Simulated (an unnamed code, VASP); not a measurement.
# TiO2 (amorphous TiO2 at 3.19 g/cm^3): VASP beside the unnamed code, part 2 of 2

Aim: how closely do two programs agree when they are given the same cell, functional and k mesh? Of the first pair: The structure shown is the start of the unnamed-code relaxation below; VASP solves that cell, so the two are compared at the walk's first step.

VASP 6.6.1 and the unnamed code.

So far: Set-up; the unnamed code: relaxation, PBE.

## (3) VASP: single point, PBE, start cell, pair 1

Level of this step: PBE, no spin polarisation; plane waves and PAW (Ti_sv, O) (VASP).

The same cell, functional and mesh now go to VASP, with its own data sets.

Lines of VASP's logs that name or quote its potential files are left out.

The input, INCAR:

```
SYSTEM = TiO2
PREC = Accurate
ENCUT = 520
EDIFF = 1E-06
NELM = 120
ISMEAR = 0
SIGMA = 0.01
LREAL = Auto
ALGO = Normal
GGA = PE
NBANDS = 400
LASPH = .TRUE.
LORBIT = 11
LWAVE = .FALSE.
LCHARG = .FALSE.
ISIF = 2
GGA_COMPAT = .FALSE.
EFERMI = MIDGAP
NCORE = 2
```

The input, POSCAR:

```
TiO2
1.0
   10.5139000000      0.0000000000      0.0000000000
    0.0000000000     10.5139000000      0.0000000000
    0.0000000000      0.0000000000     10.5139000000
Ti O
28 56
Direct
    0.1192231237      0.0844025528      0.8951958835
    0.9103662770      0.7737376235      0.0813399405
    0.9039557158      0.5726324199      0.3696820400
    0.0729986019      0.4447445762      0.7769619266
    0.6586613911      0.1000485072      0.4146986370
    0.9988301201      0.4065189891      0.1054413681
    0.8738527093      0.1085039804      0.1150857436
    0.6156897060      0.0383206993      0.9039271821
    0.6360817584      0.4568999134      0.7941677208
    0.6176775507      0.4156973150      0.3606844273
    0.1659992962      0.8818421328      0.5641103682
    0.4152978438      0.1004384672      0.6466867670
    0.6968203997      0.7860166066      0.4086685245
    0.4093723547      0.0861431058      0.2079913258
    0.9676808796      0.0728083775      0.4101522746
    0.5963724213      0.7683923187      0.1053938120
    0.2566602307      0.7918660060      0.8457755923
    0.2333672567      0.6131121658      0.4110177955
    0.4867175834      0.6827533075      0.6481324723
    0.6927781318      0.3273095616      0.0552411569
    0.8588630289      0.6884315050      0.7714929760
    0.3606368712      0.4297739183      0.5932812753
    0.8606511380      0.3123293925      0.5888585587
    0.3280609479      0.5816490551      0.0819867033
    0.8725972284      0.9943218026      0.6790629548
    0.1908616213      0.2929740629      0.3544165343
    0.3715937949      0.2827970591      0.9430943798
    0.1738745851      0.8709327652      0.2458364641
    0.4826087370      0.6499871599      0.0703164382
    0.2406813837      0.4285659936      0.4467324209
    0.3171801139      0.1902053472      0.3088102417
    0.0235592882      0.1254054157      0.0294657549
    0.7390216761      0.0228839917      0.7877476484
    0.2108256689      0.8121058789      0.4094674669
    0.9625162880      0.5650424676      0.7251352971
    0.8562474439      0.7414470368      0.3632714787
    0.8526902481      0.8244229068      0.6741456548
    0.2323685787      0.2105022874      0.8753745042
    0.8587488943      0.9407831537      0.0902519522
    0.3737623527      0.2628139891      0.6291956363
    0.7530031672      0.7098127241      0.0911174731
    0.3196530307      0.9415820961      0.1975480079
    0.1638117159      0.7871008855      0.7020610810
    0.5260084269      0.3394553876      0.8878437117
    0.9307012621      0.7416277499      0.9155784248
    0.4908454522      0.5149659023      0.7018518342
    0.2817032690      0.6115142811      0.2447521852
    0.7377281504      0.9509791799      0.4403789269
    0.6996452316      0.1545953452      0.0128401450
    0.5635396951      0.0850017596      0.2727817461
    0.5931671406      0.7980387867      0.2724488534
    0.8973739526      0.4226119708      0.4648322697
    0.3479489057      0.6382788499      0.5409315287
    0.5378879388      0.0773832736      0.5352818650
    0.8532514100      0.1366096311      0.5637299194
    0.9380819677      0.5330467286      0.2009625353
    0.0719809015      0.2069736254      0.4354996719
    0.4825231360      0.0792569836      0.8031653335
    0.4117977154      0.7733571748      0.7692388172
    0.3296302989      0.4217844948      0.0320528063
    0.2290872084      0.4622166846      0.7135030769
    0.1163887806      0.3471024073      0.2121572395
    0.5961821969      0.7445191603      0.5402181874
    0.6980093020      0.6253721264      0.7722633847
    0.0740828808      0.9994768830      0.2913286221
    0.2857360256      0.9968137418      0.6062355548
    0.7354644804      0.4367931976      0.9373591151
    0.2134983213      0.9423905497      0.9113364213
    0.0045558737      0.0374361559      0.7811563739
    0.7249640952      0.3658680414      0.6791961118
    0.0659603002      0.7831061737      0.1522936303
    0.7123997755      0.5547132843      0.3731821684
    0.6099544413      0.3773956382      0.1923168377
    0.5803174845      0.9052967976      0.0036332855
    0.8524619789      0.1154852148      0.2874765786
    0.9886816500      0.3158390321      0.7041155042
    0.6823157915      0.2704610088      0.4217274275
    0.0659507890      0.6098403066      0.4230494869
    0.8614691028      0.2983859462      0.1108437402
    0.4834076794      0.4357184299      0.4572232949
    0.0193077735      0.9607186677      0.5338171373
    0.0492490893      0.4349670436      0.9476978096
    0.2489941886      0.6714254463      0.9616602783
    0.4165533246      0.1650101294      0.0590456443
```

The input, KPOINTS:

```
Automatic mesh
0
Gamma
1 1 1
0 0 0
```

Potentials, in the order of the species: Ti_sv and O (PBE family, release 64).

Run with:

```console
$ mpirun -np 8 vasp_gam
```

Numbers of over 12 decimals in the logs are rounded to 6 here.

The program printed:

```text
[banner, memory and clock lines left out]
running    8 mpi-ranks, on    1 nodes
[...]
LDA part: xc-table for (Slater+PW92), standard interpolation
 POSCAR, INCAR and KPOINTS ok, starting setup
[...]
entering main loop
       N       E                     dE             d eps       ncg     rms          rms(c)
DAV:   1     0.135028956726E+05    0.13503E+05   -0.36918E+05   800   0.207E+03
DAV:   2     0.249987475281E+04   -0.11003E+05   -0.10575E+05   800   0.653E+02
DAV:   3    -0.570186167665E+03   -0.30701E+04   -0.29132E+04   992   0.293E+02
DAV:   4    -0.937033430074E+03   -0.36685E+03   -0.36561E+03  1120   0.111E+02
[...]
DAV:  18    -0.741943934209E+03   -0.10435E-04   -0.35892E-05  1168   0.156E-02    0.103E-02
DAV:  19    -0.741943941099E+03   -0.68895E-05   -0.13696E-05  1080   0.101E-02    0.896E-03
DAV:  20    -0.741943941618E+03   -0.51939E-06   -0.37001E-06   728   0.572E-03
   1 F= -.74194394E+03 E0= -.74194394E+03  d E =0.000000E+00
```

From OUTCAR (step 3):

```text
  FREE ENERGIE OF THE ION-ELECTRON SYSTEM (eV)
  ---------------------------------------------------
  free  energy   TOTEN  =      -741.9439416179 eV

  energy  without entropy=     -741.9439416179  energy(sigma->0) =     -741.94394162

[... 1 further part left out ...]
```

The run ends at a pressure of 9.96 GPa, with forces up to 1.7 eV/Å.

## (4) Differences

Known differences besides the potentials themselves: fixed occupations in the unnamed code, narrow Gaussian smearing in VASP; the cutoff is 420 eV in the unnamed code and 520 eV in VASP (PREC = Accurate, projectors in real space). Total energies have different zeros and are not compared.

Forces on 9 of the 84 atoms, those with the largest forces and the largest differences (eV/Å; atoms numbered as in POSCAR):

```
atom         unnamed x, y, z            VASP x, y, z
 Ti7  -0.901, -0.344, -0.609  -0.960, -0.281, -0.630
 O36     0.857, 0.243, 0.052     0.921, 0.288, 0.021
 O37    0.081, 0.416, -1.330    0.071, 0.398, -1.374
 O38   -0.532, 0.471, -1.270   -0.544, 0.493, -1.305
 O43   -1.177, -1.187, 0.127   -1.215, -1.244, 0.151
 O48    1.165, -0.707, 0.527    1.214, -0.713, 0.549
 O67     0.830, 1.048, 0.208     0.893, 1.118, 0.174
 O77    1.224, -0.126, 0.859    1.259, -0.118, 0.891
 O81   -1.012, -0.676, 1.063   -1.054, -0.671, 1.088
```

The forces differ by 28 meV/Å r.m.s., which is 4.7 % of the r.m.s. force of 0.593 eV/Å (both taken over all components).

## (5) the unnamed code: relaxation, PBE

This run makes the geometry at which the two programs are then compared. The cell compared in this pair holds 1211.60 Å³, against 1162.23 Å³ for the pair before.

The structure compared here is the end of the unnamed-code relaxation.

This is the run of step 2 again, met here at its other cell.

## (6) VASP: single point, PBE, relaxed cell, pair 2

The same cell, functional and mesh now go to VASP, with its own data sets.

Changes to INCAR since step 3:

```diff
@@ -2,3 +2,3 @@
 PREC = Accurate
-ENCUT = 520
+ENCUT = 600
 EDIFF = 1E-06
```

The input, POSCAR:

```
TiO2
1.0
   10.4253300000     -0.0678910000     -0.1781860000
   -0.0678910000     11.1762470000     -0.0583540000
   -0.1781860000     -0.0583540000     10.4023700000
Ti O
28 56
Direct
    0.1188000000      0.0787600000      0.8927400000
    0.9055900000      0.8003600000      0.0662400000
    0.8933100000      0.5650500000      0.3677900000
    0.0592500000      0.4464500000      0.7707400000
    0.6740300000      0.1059100000      0.4333400000
    0.9854100000      0.4049600000      0.1032700000
    0.8685400000      0.1095200000      0.1017300000
    0.6199300000      0.0247900000      0.9017700000
    0.6436100000      0.4549800000      0.7986800000
    0.6142900000      0.3996900000      0.3578700000
    0.1714600000      0.8891700000      0.5563700000
    0.4143800000      0.1158400000      0.6520000000
    0.6993100000      0.7967600000      0.4276900000
    0.4121400000      0.0972100000      0.2202900000
    0.9823600000      0.0830100000      0.4141400000
    0.5992600000      0.7716600000      0.1126600000
    0.2637000000      0.7998300000      0.8389600000
    0.2317400000      0.6116800000      0.4057300000
    0.4936100000      0.6661200000      0.6636800000
    0.6753200000      0.3210000000      0.0379700000
    0.8498200000      0.6864200000      0.7616400000
    0.3573300000      0.4313200000      0.5962000000
    0.8537700000      0.3145900000      0.5769200000
    0.3265500000      0.5838300000      0.0689700000
    0.8624600000      0.9811500000      0.6626700000
    0.1916600000      0.2981700000      0.3486000000
    0.3716200000      0.2833500000      0.9438500000
    0.1866000000      0.8809800000      0.2544300000
    0.4860800000      0.6474000000      0.0728100000
    0.2394800000      0.4346800000      0.4372400000
    0.3236000000      0.1942600000      0.3256400000
    0.0302400000      0.1159300000      0.0380500000
    0.7281800000      0.9989200000      0.7733500000
    0.2280700000      0.8024100000      0.4113500000
    0.9558300000      0.5694800000      0.7145800000
    0.8469000000      0.7250600000      0.3897600000
    0.8511700000      0.8141400000      0.6586600000
    0.2286700000      0.2063900000      0.8654400000
    0.8425900000      0.9499100000      0.0550100000
    0.3690700000      0.2702200000      0.6382100000
    0.7596700000      0.7164100000      0.1036300000
    0.3332800000      0.9506100000      0.1943100000
    0.1621800000      0.7905900000      0.6914600000
    0.5431400000      0.3276200000      0.8964500000
    0.9299900000      0.7469900000      0.9064700000
    0.4784800000      0.5017900000      0.7217800000
    0.2697100000      0.6092200000      0.2320700000
    0.7436200000      0.9521500000      0.4760800000
    0.7005100000      0.1442200000      0.0069300000
    0.5761600000      0.0865200000      0.2847000000
    0.5968100000      0.8114200000      0.2817900000
    0.9107200000      0.4287200000      0.4744800000
    0.3534900000      0.6207200000      0.5521900000
    0.5475300000      0.0993100000      0.5477200000
    0.8535500000      0.1347600000      0.5508100000
    0.9347600000      0.5290200000      0.2008100000
    0.0704500000      0.2206500000      0.4411100000
    0.4795500000      0.0867300000      0.8150000000
    0.4227900000      0.7761500000      0.7709800000
    0.3282600000      0.4246700000      0.0160700000
    0.2168400000      0.4562900000      0.7052800000
    0.1184500000      0.3395900000      0.1976100000
    0.5943300000      0.7352400000      0.5486000000
    0.6802300000      0.6231900000      0.7687600000
    0.1099000000      0.0068400000      0.3199400000
    0.2857600000      0.0060300000      0.6026400000
    0.7421500000      0.4476100000      0.9506200000
    0.2186700000      0.9447300000      0.9087200000
    0.9924300000      0.0365800000      0.7747400000
    0.7234700000      0.3733200000      0.6784400000
    0.0621800000      0.8067100000      0.1558200000
    0.7114800000      0.5303100000      0.3626300000
    0.5937100000      0.3612000000      0.1793900000
    0.5740300000      0.8977500000      0.9998700000
    0.8630900000      0.0966200000      0.2790900000
    0.9789200000      0.3136000000      0.7062600000
    0.7090100000      0.2734900000      0.4295200000
    0.0679500000      0.6122100000      0.4251500000
    0.8545000000      0.2894600000      0.1043800000
    0.4846500000      0.4207900000      0.4614800000
    0.0119700000      0.9565100000      0.5354500000
    0.0460900000      0.4448800000      0.9488900000
    0.2411000000      0.6784200000      0.9516200000
    0.4097800000      0.1789300000      0.0693200000
```

KPOINTS is that of step 3.

Run with:

```console
$ mpirun -np 8 vasp_gam
```

The program printed:

```text
[... set-up lines as in an earlier step ...]
 entering main loop
       N       E                     dE             d eps       ncg     rms          rms(c)
DAV:   1     0.138979768157E+05    0.13898E+05   -0.39930E+05   800   0.225E+03
DAV:   2     0.259755288898E+04   -0.11300E+05   -0.10881E+05   800   0.679E+02
DAV:   3    -0.556571681248E+03   -0.31541E+04   -0.30088E+04   992   0.299E+02
DAV:   4    -0.947325705920E+03   -0.39075E+03   -0.38965E+03  1128   0.111E+02
[...]
DAV:  18    -0.746418050001E+03   -0.12106E-04   -0.50231E-05  1152   0.167E-02    0.115E-02
DAV:  19    -0.746418057918E+03   -0.79177E-05   -0.16005E-05  1072   0.978E-03    0.779E-03
DAV:  20    -0.746418058831E+03   -0.91226E-06   -0.34631E-06   728   0.547E-03
   1 F= -.74641806E+03 E0= -.74641806E+03  d E =0.000000E+00
```

Parts of OUTCAR (step 6):

```text
  FREE ENERGIE OF THE ION-ELECTRON SYSTEM (eV)
  ---------------------------------------------------
  free  energy   TOTEN  =      -746.4180588307 eV

  energy  without entropy=     -746.4180588307  energy(sigma->0) =     -746.41805883
```

The run ends at a pressure of 0.33 GPa, with forces up to 0.11 eV/Å.

## (7) Differences

What differs besides the data sets and the points named for the pairs above, as far as they apply: the cutoff is 420 eV in the unnamed code and 600 eV in VASP (PREC = Accurate, projectors in real space). Total energies have different zeros and are not compared.

Both answers:

```
              quantity  unnamed  VASP  difference
        pressure (GPa)   -0.03   0.33       -0.36
gap on the k mesh (eV)   2.709  2.685      +0.024
```

Forces on 7 of the 84 atoms, those with the largest forces and the largest differences (eV/Å; atoms numbered as in POSCAR):

```
atom        unnamed x, y, z            VASP x, y, z
Ti10  0.006, -0.010, -0.003  -0.011, -0.066, -0.053
Ti18   -0.020, 0.003, 0.000     0.095, 0.021, 0.008
Ti23   -0.003, 0.000, 0.013   -0.046, -0.089, 0.000
 O67   0.007, -0.001, 0.007     0.086, 0.067, 0.027
 O72   0.008, 0.004, -0.001     0.031, 0.079, 0.005
 O73    0.001, 0.002, 0.020    -0.051, 0.021, 0.068
 O78   0.016, 0.001, -0.007    -0.107, 0.004, 0.013
```

The forces differ by 31 meV/Å r.m.s., where the r.m.s. force is 0.008 eV/Å in the unnamed code and 0.031 eV/Å in VASP: the atoms lie near their places of rest in the unnamed code, so a percentage would say little (all taken over all components). A gap on the mesh is an upper bound, since the band edges may lie between its points.

## (8) Results

| Quantity | Value |
| --- | --- |
| r.m.s. force difference (single point, PBE, start cell, pair 1) | 4.7 % of the r.m.s. force |
| r.m.s. force difference (single point, PBE, relaxed cell, pair 2) | 31 meV/Å |

What this shows: The r.m.s. force difference is 31 meV/Å (single point, PBE, relaxed cell, pair 2), beyond the 12 meV/Å picked in this series as the mark of a large difference. What causes the difference of the single point, PBE, start cell, pair 1 pair stays open here. What causes the difference of the single point, PBE, relaxed cell, pair 2 pair stays open here. How closely two codes agree says nothing of how well the functional describes the real material.

[Lines on the potential files, build, host, timing and source positions are cut from VASP's logs without a mark.]

[Logs are printed without paths, hosts, clocks, repeated set-up lines and the standing remarks that a program may print on its own settings, such as how far it seeks lower states.]

[Hosts, paths, dates, database ids (printed as entryN), source tags and the programs' standing remarks are cut or masked in the printed files.]

[VASP runs that did not converge can be left out without a line of their own.]
